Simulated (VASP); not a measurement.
## ZrS2: G0W0 gap of a sheet against vacuum

How does the G0W0 gap of a single sheet of ZrS2 depend on the vacuum between its repeats?

Main program and level: VASP 6.6.1; PBE; plane waves and PAW (Zr_sv, S), in the first sound run; inputs show where later runs differ.

## (1) The structure

The cell holds 3 atoms: 1 Zr and 2 S. Its edges and angles: a = 4.083 Å, b = 4.083 Å, c = 11.000 Å, α = 90.0°, β = 90.0°, γ = 120.0°. Vacuum lies along c.

As a file:

```
Zr S
1.0
     4.08339    0.00000    0.00000
    -2.04169    3.53632    0.00000
     0.00000    0.00000   11.00000
Zr S
1 2
Direct
  0.00000 0.00000 0.50000
  0.33333 0.66667 0.65084
  0.66667 0.33333 0.34916
```

## (2) Relaxation

The atoms are relaxed first inside the given cell, which is kept (ISIF = 2), since band edges depend on the positions.

The input, INCAR:

```
SYSTEM = ZrS2
PREC = Accurate
ENCUT = 400
EDIFF = 1E-06
NELM = 100
ISMEAR = 0
SIGMA = 0.05
LREAL = .FALSE.
ALGO = Normal
GGA = PE
NBANDS = 18
LASPH = .TRUE.
LWAVE = .FALSE.
LCHARG = .FALSE.
KPAR = 4
IBRION = 2
NSW = 60
ISIF = 2
EDIFFG = -0.01
```

The input, POSCAR:

```
ZrS2
1.0
    4.0833875000      0.0000000000      0.0000000000
   -2.0416937500      3.5363173085      0.0000000000
    0.0000000000      0.0000000000     11.0000000000
Zr S
1 2
Direct
    0.0000000000      0.0000000000      0.5000000000
    0.3333333333      0.6666666667      0.6508396022
    0.6666666667      0.3333333333      0.3491603978
```

The input, KPOINTS:

```
Automatic mesh
0
Gamma
6 6 1
0 0 0
```

Potentials, in the order of the species: Zr_sv and S (PBE family, release 64).

The run is started by

```bash
mpirun -np 8 vasp_std
```

The program printed:

```text
[banner, memory and clock lines left out]
running    8 mpi-ranks, on    1 nodes
 distrk:  each k-point on    2 cores,    4 groups
 distr:  one band on    1 cores,    2 groups

 POSCAR found type information on POSCAR ZrS
 POSCAR found :  2 types and       3 ions
|                                                                             |
|           W    W    AA    RRRRR   N    N  II  N    N   GGGG   !!!           |
|           W    W   A  A   R    R  NN   N  II  NN   N  G    G  !!!           |
|           W    W  A    A  R    R  N N  N  II  N N  N  G       !!!           |
|           W WW W  AAAAAA  RRRRR   N  N N  II  N  N N  G  GGG   !            |
|           WW  WW  A    A  R   R   N   NN  II  N   NN  G    G                |
|           W    W  A    A  R    R  N    N  II  N    N   GGGG   !!!           |
|                                                                             |
|     For optimal performance we recommend to set                             |
|       NCORE = 2 up to number-of-cores-per-socket                            |
|     NCORE specifies how many cores store one orbital (NPAR=cpu/NCORE).      |
|     This setting can greatly improve the performance of VASP for DFT.       |
|     The default, NCORE=1 might be grossly inefficient on modern             |
|     multi-core architectures or massively parallel machines. Do your        |
|     Unfortunately you need to use the default for GW and RPA                |
|     calculations (for HF NCORE is supported but not extensively tested      |
|     yet).                                                                   |
|                                                                             |

 LDA part: xc-table for (Slater+PW92), standard interpolation
 POSCAR, INCAR and KPOINTS ok, starting setup
 FFT: planning ... GRIDC
 FFT: planning ... GRID_SOFT
 FFT: planning ... GRID
 WAVECAR not read
 entering main loop
       N       E                     dE             d eps       ncg     rms          rms(c)
DAV:   1     0.130646945697E+03    0.13065E+03   -0.97170E+03   284   0.886E+02
DAV:   2    -0.953489574124E+01   -0.14018E+03   -0.13703E+03   324   0.217E+02
DAV:   3    -0.230591433145E+02   -0.13524E+02   -0.13478E+02   470   0.588E+01
DAV:   4    -0.233251211549E+02   -0.26598E+00   -0.26523E+00   352   0.837E+00
DAV:   5    -0.233426213725E+02   -0.17500E-01   -0.17493E-01   406   0.146E+00    0.944E+00
DAV:   6    -0.197427859728E+02    0.35998E+01   -0.13195E+01   304   0.164E+01    0.548E+00
DAV:   7    -0.196893284132E+02    0.53458E-01   -0.75992E-01   342   0.444E+00    0.311E+00
DAV:   8    -0.196745455904E+02    0.14783E-01   -0.27053E-01   302   0.297E+00    0.797E-01
DAV:   9    -0.196719046998E+02    0.26409E-02   -0.50942E-02   298   0.131E+00    0.562E-01
DAV:  10    -0.196736202134E+02   -0.17155E-02   -0.11337E-02   336   0.609E-01    0.296E-01
DAV:  11    -0.196731147681E+02    0.50545E-03   -0.38922E-03   326   0.337E-01    0.101E-01
DAV:  12    -0.196731427717E+02   -0.28004E-04   -0.39502E-04   304   0.107E-01    0.829E-02
DAV:  13    -0.196730969910E+02    0.45781E-04   -0.16561E-04   342   0.541E-02    0.225E-02
DAV:  14    -0.196730981857E+02   -0.11947E-05   -0.69721E-06   332   0.131E-02    0.561E-03
DAV:  15    -0.196731019306E+02   -0.37449E-05   -0.84352E-06   254   0.129E-02    0.622E-03
DAV:  16    -0.196731034216E+02   -0.14910E-05   -0.54371E-06   296   0.102E-02    0.310E-03
DAV:  17    -0.196731045397E+02   -0.11182E-05   -0.36309E-07   184   0.303E-03    0.255E-03
DAV:  18    -0.196731051662E+02   -0.62641E-06   -0.24554E-07   208   0.217E-03
   1 F= -.19673105E+02 E0= -.19673105E+02  d E =-.196731E+02
 curvature:   0.00 expect dE= 0.000E+00 dE for cont linesearch  0.000E+00
 trial: gam= 0.00000 g(F)=  0.654E+00 g(S)=  0.000E+00 ort = 0.000E+00 (trialstep = 0.100E+01)
 search vector abs. value=  0.654E+00
 bond charge predicted
       N       E                     dE             d eps       ncg     rms          rms(c)
DAV:   1    -0.201158043529E+02   -0.44270E+00   -0.33913E+01   252   0.236E+01    0.537E+00
DAV:   2    -0.202496644994E+02   -0.13386E+00   -0.15984E+00   290   0.630E+00    0.196E+00
DAV:   3    -0.202458467061E+02    0.38178E-02   -0.30878E-02   366   0.100E+00    0.134E+00
DAV:   4    -0.202424026839E+02    0.34440E-02   -0.21080E-02   298   0.651E-01    0.598E-01
DAV:   5    -0.202427348395E+02   -0.33216E-03   -0.35585E-03   282   0.267E-01    0.928E-02
DAV:   6    -0.202425464306E+02    0.18841E-03   -0.70612E-04   276   0.127E-01    0.420E-02
DAV:   7    -0.202425737143E+02   -0.27284E-04   -0.17571E-04   282   0.612E-02    0.186E-02
DAV:   8    -0.202425830542E+02   -0.93399E-05   -0.94662E-06   352   0.147E-02    0.153E-02
DAV:   9    -0.202425941124E+02   -0.11058E-04   -0.83433E-06   274   0.139E-02    0.378E-03
DAV:  10    -0.202426115981E+02   -0.17486E-04   -0.50264E-06   326   0.112E-02    0.859E-03
DAV:  11    -0.202426155940E+02   -0.39959E-05   -0.23880E-06   280   0.642E-03    0.598E-03
DAV:  12    -0.202426176568E+02   -0.20628E-05   -0.13262E-06   276   0.434E-03    0.296E-03
DAV:  13    -0.202426175615E+02    0.95298E-07   -0.80561E-08   166   0.155E-03
   2 F= -.20242618E+02 E0= -.20242618E+02  d E =-.569512E+00
[...]
3 F= -.20816143E+02 E0= -.20816143E+02  d E =-.114304E+01
 curvature:  -1.81 expect dE=-0.121E-02 dE for cont linesearch -0.121E-02
 ZBRENT: extrapolating
 opt :   3.3295  next Energy=   -20.817205 (dE=-0.114E+01)
 bond charge predicted
       N       E                     dE             d eps       ncg     rms          rms(c)
DAV:   1    -0.208159883573E+02    0.15439E-03   -0.36207E-01   256   0.247E+00    0.339E-01
DAV:   2    -0.208172055985E+02   -0.12172E-02   -0.14542E-02   302   0.615E-01    0.137E-01
DAV:   3    -0.208171565632E+02    0.49035E-04   -0.24877E-04   396   0.924E-02    0.936E-02
DAV:   4    -0.208171353513E+02    0.21212E-04   -0.42732E-04   338   0.947E-02    0.253E-02
DAV:   5    -0.208171275196E+02    0.78316E-05   -0.58907E-05   290   0.399E-02    0.116E-02
DAV:   6    -0.208171272167E+02    0.30294E-06   -0.55205E-06   326   0.108E-02
   4 F= -.20817127E+02 E0= -.20817127E+02  d E =-.114402E+01
 curvature:  -1.59 expect dE=-0.529E-05 dE for cont linesearch -0.529E-05
 trial: gam= 0.00000 g(F)=  0.334E-05 g(S)=  0.000E+00 ort =-0.148E-02 (trialstep = 0.147E+01)
 search vector abs. value=  0.334E-05
 reached required accuracy - stopping structural energy minimisation
```

Wall time 19 s (8 MPI ranks of Intel Xeon Platinum 8488C (Sapphire Rapids), shared host); peak memory 1.5 GiB.

The logs omit lines about the potential files and the build; timing stands in the text.

From OUTCAR (step 2):

```text
ion  position               nearest neighbor table
   1  0.000  0.000  0.500-   2 2.88   3 2.88   3 2.88   2 2.88   3 2.88   2 2.88
   2  0.333  0.667  0.651-   1 2.88   1 2.88   1 2.88
   3  0.667  0.333  0.349-   1 2.88   1 2.88   1 2.88

  LATTYP: Found a hexagonal cell.
 ALAT       =     4.0833875000
 C/A-ratio  =     2.6938418164

 Subroutine GETGRP returns: Found 12 space group operations
 (whereof 12 operations were pure point group operations)

The static configuration has the point symmetry D_3d.

 Found      7 irreducible k-points:

   k-points           NKPTS =      7   k-points in BZ     NKDIM =      7   number of bands    NBANDS=     18

   dimension x,y,z NGX =    28 NGY =   28 NGZ =   72
   dimension x,y,z NGXF=    56 NGYF=   56 NGZF=  144

   ENCUT  =  400.0 eV  29.40 Ry    5.42 a.u.   6.66  6.66 17.94*2*pi/ulx,y,z

   NELECT =      24.0000    total number of electrons

 k-points in reciprocal lattice and weights: Automatic mesh
   0.00000000  0.00000000  0.00000000       0.028
   0.16666667 -0.00000000  0.00000000       0.167
   0.33333333 -0.00000000  0.00000000       0.167
   0.50000000 -0.00000000  0.00000000       0.083
   0.16666667  0.16666667  0.00000000       0.167
   0.33333333  0.16666667  0.00000000       0.333
   0.33333333  0.33333333  0.00000000       0.056

 average (electrostatic) potential at core
       1 -86.2382       2 -91.7951       3 -91.7951

 E-fermi :  -1.3266

 k-point     1 :       0.0000    0.0000    0.0000
  band No.  band energies     occupation
    ...
      8      -4.6291      2.00000
      9      -4.4766      2.00000
     10      -1.9858      2.00000
     11      -1.9484      2.00000
     12      -1.9484      2.00000
     13      -0.2504      0.00000
     14      -0.2504      0.00000
     15       0.9502      0.00000
     16       3.4531      0.00000
     17       3.5320      0.00000
    ...

 k-point     2 :       0.1667   -0.0000    0.0000
  band No.  band energies     occupation
    ...
      8      -4.4569      2.00000
      9      -4.3310      2.00000
     10      -2.8812      2.00000
     11      -2.3940      2.00000
     12      -1.7375      2.00000
     13       0.0055      0.00000
     14       0.2737      0.00000
     15       1.1250      0.00000
     16       2.5524      0.00000
     17       3.2301      0.00000
    ...

 k-point     3 :       0.3333   -0.0000    0.0000
  band No.  band energies     occupation
    ...
      8      -4.2448      2.00000
      9      -4.0873      2.00000
     10      -3.2585      2.00000
     11      -2.9183      2.00000
     12      -1.8809      2.00000
     13       0.0893      0.00000
     14       0.7159      0.00000
     15       0.8863      0.00000
     16       2.5344      0.00000
     17       3.1358      0.00000
    ...

  Total       -5.6099320     -5.6099320     -0.0210340     -0.0000000      0.0000000      0.0000000
  in kB      -56.5853069    -56.5853069     -0.2121621     -0.0000000      0.0000000      0.0000000
  external PRESSURE =     -37.7942586 kB  Pullay stress =       0.0000000 kB

  energy-cutoff  :      400.00
  volume of cell :      158.84
      direct lattice vectors                 reciprocal lattice vectors
     4.083387500  0.000000000  0.000000000     0.244894711  0.141390027  0.000000000
    -2.041693750  3.536317309  0.000000000     0.000000000  0.282780054  0.000000000
     0.000000000  0.000000000 11.000000000     0.000000000  0.000000000  0.090909091

 POSITION                                       TOTAL-FORCE (eV/Angst)
 -----------------------------------------------------------------------------------
      0.00000      0.00000      5.50000         0.000000      0.000000      0.000000
     -0.00000      2.35754      6.74101        -0.000000     -0.000000      0.005881
      2.04169      1.17877      4.25899         0.000000      0.000000     -0.005881
 -----------------------------------------------------------------------------------
    total drift:                               -0.000000      0.000000      0.000000

  FREE ENERGIE OF THE ION-ELECTRON SYSTEM (eV)
  ---------------------------------------------------
  free  energy   TOTEN  =       -20.8171272167 eV

  energy  without entropy=      -20.8171272167  energy(sigma->0) =      -20.81712722

 reached required accuracy - stopping structural energy minimisation

[... 3 further parts left out ...]
```

CONTCAR:

```
ZrS2
   1.00000000000000
     4.0833874999999997    0.0000000000000000    0.0000000000000000
    -2.0416937499999999    3.5363173085000001    0.0000000000000000
     0.0000000000000000    0.0000000000000000   11.0000000000000000
  Zr              S
     1     2
Direct
     0.0000000000000000    0.0000000000000000    0.5000000000000000
     0.3333333332999970    0.6666666667000030    0.6128192746627827
     0.6666666667000030    0.3333333332999970    0.3871807253372172
```

The run keeps the 12 symmetry operations of its start, so it cannot find a distortion of lower symmetry.

The steps of the relaxation:

```
step  energy less that of the first step (eV)  largest force (eV/Å)
   1                                   0.0000                2.6038
   2                                  -0.5695                1.9128
   3                                  -1.1430                0.0833
   4                                  -1.1440                0.0059
```

The atoms that moved most (Å):

```
atom     dx     dy      dz  length
  S2  0.000  0.000  -0.418   0.418
  S3  0.000  0.000   0.418   0.418
```

Final coordinates:

```
Zr S
1.0
     4.08339    0.00000    0.00000
    -2.04169    3.53632    0.00000
     0.00000    0.00000   11.00000
Zr S
1 2
Direct
  0.00000 0.00000 0.50000
  0.33333 0.66667 0.61282
  0.66667 0.33333 0.38718
```

This step gave:

```yaml
free_energy_toten: -20.82 eV
fermi_energy: -1.327 eV
```

At PBE, with these data sets, the largest force is down to 0.0059 eV/Å. The lattice constant was typed and isn't relaxed: the sheet is stretched, by 6.2 N/m.

(Part 1 of 5 ends here.)

[Lines on the potential files, build, host, timing and source positions are cut from VASP's logs without a mark.]

[Logs are printed without paths, hosts, clocks, repeated set-up lines and the standing remarks that a program may print on its own settings, such as how far it seeks lower states.]

[Hosts, paths, dates, database ids (printed as entryN), source tags and the programs' standing remarks are cut or masked in the printed files.]

[Pressures printed for these runs are not shown converged in the cutoff: they can be off by several GPa and have the wrong sign.]

[In band tables of VASP the shares of atoms and orbitals are scaled to a sum of 1 inside the atoms' spheres.]
